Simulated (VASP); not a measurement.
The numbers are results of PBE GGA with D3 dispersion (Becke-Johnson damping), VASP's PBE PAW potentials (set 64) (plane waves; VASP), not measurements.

The input files of a VASP run:

### POSCAR
```
MoTe2 monolayer
1
    3.5047901107     0.0000000000    -0.0000000000
   -1.7523950553     3.0352367949     0.0000000000
    0.0000000000     0.0000000000    19.0676292060
Te Mo
2 1
Direct
  0.3333330000   0.6666670000   0.5952278004
  0.3333330000   0.6666670000   0.4047721996
  0.6666670000   0.3333330000   0.5000000000
```

**INCAR**
```
ALGO  =  Normal
EDIFF  =  1E-6
ENCUT  =  400
GGA  =  PE
ISMEAR  =  0
IVDW  =  12
LASPH  =  .TRUE.
LCHARG  =  .FALSE.
LMAXMIX  =  4
LORBIT  =  11
LREAL  =  .FALSE.
LVHAR  =  .TRUE.
LWAVE  =  .FALSE.
NELM  =  100
NELMIN  =  4
PREC  =  Normal
SIGMA  =  0.05
SYSTEM  =  MoTe2 monolayer
```

File KPOINTS:
```
Automatic mesh
0
Gamma
12 12 1
0 0 0
```

POTCAR, in this order: Te Mo_sv (PBE.64 set). Program: vasp_std. Read from the step before: WAVECAR.

The resulting files:

File OUTCAR:
```
 ion  position               nearest neighbor table
   1  0.333  0.667  0.595-   3 2.72   3 2.72   3 2.72   2 3.63
   2  0.333  0.667  0.405-   3 2.72   3 2.72   3 2.72   1 3.63
   3  0.667  0.333  0.500-   1 2.72   2 2.72   1 2.72   2 2.72   1 2.72   2 2.72
  LATTYP: Found a hexagonal cell.
 ALAT       =     3.5047901107
 C/A-ratio  =     5.4404482448
 Subroutine PRICEL returns:
 Original cell was already a primitive cell.
 Subroutine GETGRP returns: Found 12 space group operations
The static configuration has the point symmetry D_3h.
The dynamic configuration has the point symmetry D_3h.
 Subroutine INISYM returns: Found 12 space group operations
 Subroutine IBZKPT returns following result:
 Found     19 irreducible k-points:

 Following reciprocal coordinates:
            Coordinates               Weight
  0.000000  0.000000  0.000000      1.000000
  0.083333  0.000000  0.000000      6.000000
  0.166667  0.000000  0.000000      6.000000
  0.250000  0.000000  0.000000      6.000000
  0.333333  0.000000  0.000000      6.000000
  0.416667  0.000000  0.000000      6.000000
  0.500000  0.000000  0.000000      3.000000
...
```

OSZICAR:
```
       N       E                     dE             d eps       ncg     rms          rms(c)
DAV:   1    -0.180070111955E+02   -0.18007E+02   -0.39886E-03   658   0.893E-01    0.218E-02
DAV:   2    -0.180070081813E+02    0.30142E-05   -0.83732E-05   822   0.441E-02    0.153E-02
DAV:   3    -0.180070051825E+02    0.29988E-05   -0.21613E-05   690   0.257E-02    0.251E-03
DAV:   4    -0.180070047542E+02    0.42826E-06   -0.19237E-06   581   0.698E-03
   1 F= -.19211222E+02 E0= -.19211222E+02  d E =-.239177E-19
```

### OUTCAR
```
------------------------ aborting loop because EDIFF is reached ----------------------------------------
 Edisp (eV)   -1.20422
  FORCE on cell =-STRESS in cart. coord.  units (eV):
  Direction    XX          YY          ZZ          XY          YZ          ZX
  --------------------------------------------------------------------------------------
  Total      -0.09868    -0.09868    -0.02250    -0.00000     0.00000     0.00000
  in kB      -0.77945    -0.77945    -0.17775    -0.00000     0.00000     0.00000
  external pressure =       -0.58 kB  Pullay stress =        0.00 kB
  volume of cell :      202.84
      direct lattice vectors                 reciprocal lattice vectors
     3.504790111  0.000000000  0.000000000     0.285323791  0.164731793  0.000000000
    -1.752395055  3.035236795  0.000000000     0.000000000  0.329463586  0.000000000
     0.000000000  0.000000000 19.067629206     0.000000000  0.000000000  0.052444905
 POSITION                                       TOTAL-FORCE (eV/Angst)
 -----------------------------------------------------------------------------------
     -0.00000      2.02349     11.34958         0.000000     -0.000000      0.026230
     -0.00000      2.02349      7.71805         0.000000     -0.000000     -0.026230
      1.75240      1.01174      9.53381        -0.000000      0.000000      0.000000
 -----------------------------------------------------------------------------------
    total drift:                               -0.002543      0.001477      0.000000
  FREE ENERGIE OF THE ION-ELECTRON SYSTEM (eV)
  ---------------------------------------------------
  free  energy   TOTEN  =       -19.2112219039 eV

  energy  without entropy=      -19.2112219039  energy(sigma->0) =      -19.21122190

 total charge

# of ion       s       p       d       tot
------------------------------------------
    1        1.384   1.984   0.062   3.429
    2        1.384   1.984   0.062   3.429
    3        2.253   6.149   3.985  12.387
--------------------------------------------------
tot          5.021  10.116   4.109  19.246
```
(Selected blocks of OUTCAR.)

The cell is a sheet with vacuum, built from MoTe2 (2H layered).
